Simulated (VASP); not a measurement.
Output of a VASP run:

**OSZICAR**
```
       N       E                     dE             d eps       ncg     rms          rms(c)
DAV:   1     0.725584631534E+02    0.72558E+02   -0.58847E+03   662   0.112E+03
DAV:   2    -0.107844826494E+01   -0.73637E+02   -0.69021E+02   950   0.288E+02
DAV:   3    -0.717463163948E+01   -0.60962E+01   -0.59469E+01  1064   0.642E+01
DAV:   4    -0.725774218906E+01   -0.83111E-01   -0.82975E-01  1004   0.676E+00
DAV:   5    -0.725888004298E+01   -0.11379E-02   -0.11372E-02  1056   0.865E-01    0.156E+01
DAV:   6    -0.697703778641E+01    0.28184E+00   -0.86808E-01  1028   0.568E+00    0.108E+01
DAV:   7    -0.699206744850E+01   -0.15030E-01   -0.18558E-01  1105   0.296E+00    0.303E+00
DAV:   8    -0.699157016610E+01    0.49728E-03   -0.28584E-02  1014   0.117E+00    0.121E-01
DAV:   9    -0.699182639318E+01   -0.25623E-03   -0.78007E-04   844   0.247E-01    0.102E-01
DAV:  10    -0.699207835256E+01   -0.25196E-03   -0.40254E-04   793   0.148E-01    0.668E-02
DAV:  11    -0.699207212559E+01    0.62270E-05   -0.60902E-05  1041   0.602E-02    0.170E-02
DAV:  12    -0.699207312438E+01   -0.99878E-06   -0.29461E-06   807   0.142E-02    0.154E-02
DAV:  13    -0.699207332573E+01   -0.20135E-06   -0.50760E-07   865   0.672E-03    0.448E-03
DAV:  14    -0.699207334818E+01   -0.22453E-07   -0.17556E-07   726   0.326E-03
   1 F= -.69920733E+01 E0= -.69920733E+01  d E =-.639250E-17
```

**OUTCAR**
```
------------------------ aborting loop because EDIFF is reached ----------------------------------------
  FORCE on cell =-STRESS in cart. coord.  units (eV):
  Direction    XX          YY          ZZ          XY          YZ          ZX
  --------------------------------------------------------------------------------------
  Total        0.6143238      0.6143238      0.6143238     -0.0000000     -0.0000000      0.0000000
  in kB       20.5661880     20.5661880     20.5661880     -0.0000000     -0.0000000      0.0000000
  external PRESSURE =      20.5661880 kB  Pullay stress =       0.0000000 kB
  volume of cell :       47.86
      direct lattice vectors                 reciprocal lattice vectors
     0.000000000  2.881651015  2.881651015    -0.173511642  0.173511642  0.173511642
     2.881651015  0.000000000  2.881651015     0.173511642 -0.173511642  0.173511642
     2.881651015  2.881651015  0.000000000     0.173511642  0.173511642 -0.173511642
  FREE ENERGIE OF THE ION-ELECTRON SYSTEM (eV)
  ---------------------------------------------------
  free  energy   TOTEN  =        -6.9920733482 eV

  energy  without entropy=       -6.9920733482  energy(sigma->0) =       -6.99207335
```
(Selected blocks of OUTCAR.)

### POSCAR
```
EuS
1
    0.0000000000     2.8816510152     2.8816510152
    2.8816510152     0.0000000000     2.8816510152
    2.8816510152     2.8816510152     0.0000000000
Eu S
1 1
Direct
  0.0000000000   0.0000000000   0.0000000000
  0.5000000000   0.5000000000   0.5000000000
```

Q: Reconstruct the remaining input files.

A: This is not unique; one that fits is the input of the run itself, optB86b-vdW, plane waves, VASP's PBE PAW potentials (set 64).

File KPOINTS:
```
kpoints
0
G
  8 8 8
```

### INCAR
```
SYSTEM = EuS
PREC = Accurate; ENCUT = 520; LREAL = F
LASPH = T
EDIFF = 1E-7; NELM = 100; ALGO = Normal
LMAXMIX = 6
ISMEAR = 0; SIGMA = 0.05
GGA = MK; LUSE_VDW = T; AGGAC = 0.0
PARAM1 = 0.1234; PARAM2 = 1.0
ISIF = 2
LWAVE = F; LCHARG = F
```

POTCAR, in this order: Eu_2 S (PBE.64 set). Program: vasp_std.

The 4f electrons are frozen in the core of the lanthanide potential, so 4f levels, which can set the real gap, and their magnetism are missing.

The compound is EuS in the rock salt structure. This cell is one point of a volume scan, at 0.97 of the reference volume.
